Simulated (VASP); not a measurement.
Computed with PBEsol GGA, VASP's PBE PAW potentials (set 64) (plane waves; VASP 6.6.1).

Input for VASP

File KPOINTS:
```
Automatic
0
gamma
  2 2 2
0 0 0
```

**POSCAR**
```
TaN
1
    5.2762100000     0.0000000000     0.0000000000
   -2.6381050000     4.5693320000     0.0000000000
    0.0000000000     0.0000000000     2.9526420000
Ta N
3 3
Direct
  0.0000000000   0.0000000000   0.0000000000
  0.3333330000   0.6666670000   0.5000000000
  0.6666670000   0.3333330000   0.5000000000
  0.3923900000   0.0000000000   0.0000000000
  0.6076100000   0.6076100000   0.0000000000
  0.0000000000   0.3923900000   0.0000000000
```

INCAR:
```
! general
SYSTEM  = TaN
PREC    = Accurate
ENCUT   = 400
LREAL   = .FALSE.
LASPH   = .TRUE.

! electronic loop
EDIFF   = 1E-6
NELM    = 100
ALGO    = Normal
LMAXMIX = 6

! smearing
ISMEAR  = -1
SIGMA   = 0.136

! functional
GGA     = PS

! ions
ISIF    = 2

! output
LWAVE   = .FALSE.
LCHARG  = .FALSE.
```

POTCAR, in this order: Ta_pv N (PBE.64 set). Program: vasp_std.

At this cut-off the stress carries a Pulay error, which pulls relaxed volumes low. Gaps are read on the run's mesh, which can miss a band edge. Unless said otherwise, spin-orbit coupling is left out, though it shifts the bands of the heavy elements here.

### Question
Estimate the energy per atom (σ→0), pressure, largest force, band gap (on the k-mesh).

### Answer

The energy per atom (σ→0) is -1159.5 kJ/mol-atom and the band gap (on the k-mesh) comes out as none (metal, semimetal or under 0.01 eV). The pressure is -21.65 GPa. The largest force is 0.212 eV/Å.

File OSZICAR:
```
...
DAV:   7    -0.721941185697E+02    0.24241E+00   -0.27374E+00   264   0.928E+00    0.941E+00
DAV:   8    -0.721210504312E+02    0.73068E-01   -0.30959E-01   280   0.352E+00    0.818E-01
DAV:   9    -0.721120947006E+02    0.89557E-02   -0.41241E-02   268   0.107E+00    0.325E-01
DAV:  10    -0.721117203244E+02    0.37438E-03   -0.54974E-03   288   0.438E-01    0.112E-01
DAV:  11    -0.721115763604E+02    0.14396E-03   -0.16716E-03   276   0.232E-01    0.309E-02
DAV:  12    -0.721115679164E+02    0.84440E-05   -0.87998E-05   260   0.617E-02    0.134E-02
DAV:  13    -0.721115675109E+02    0.40548E-06   -0.48599E-06   256   0.142E-02
   1 F= -.72111568E+02 E0= -.72104049E+02  d E =-.150377E-01
```

The structure comes from a computed database's hexagonal TaN entry with its cell scaled, so the pressure isn't that of the unstrained crystal; how this phase stands against other phases isn't given here. The cell was not relaxed at this level. The k-mesh is coarse (spacing up to 1.06 per Å, 2π included), so the numbers may not be converged in it. The run is one of a series of settings (KPOINTS 2×2×2 Γ-centred mesh against the base run), some of them coarse on purpose.
